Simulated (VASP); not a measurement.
Data:

```
Hf
1.0
    1.47355    -2.55227     0.00000
    1.47355     2.55227     0.00000
    0.00000     0.00000     4.72854
Hf
2
Cartesian
  1.47355   0.85076   1.18213
  1.47355  -0.85076   3.54640
```

Calculation: PBEsol GGA, VASP's PBE PAW potentials (set 64) (plane waves; VASP). Settings: 500 eV cut-off, 14×14×8 Γ-centred mesh, first-order Methfessel-Paxton smearing of 0.10 eV, potentials Hf_pv.

The starting cell is already compressed, with a computed pressure of about 30 GPa. Energy and stress use the plane-wave basis of the starting cell.

Problem. The ions, cell shape and volume at an external pressure of 45.0 GPa are relaxed. What does this cell relax into?

Solution. 
```
Hf
1.0
    1.43614    -2.48747     0.00000
    1.43614     2.48747     0.00000
    0.00000     0.00000     4.65667
Hf
2
Cartesian
  1.43614   0.82916   1.16417
  1.43614  -0.82916   3.49250
```
Space group P6_3/mmc (194), at a tolerance of 0.03 Å.

Problem. How do energy and volume change from the first to the last step?

Solution. The energy (σ→0) changes by +266.2 meV/atom and the volume by -6.5 %, in 9 ionic steps.

The crystal is elemental Hf in the hcp structure. This run relaxes it under an external pressure of 45 GPa. Symmetry was kept, so distortions that lower it aren't found.
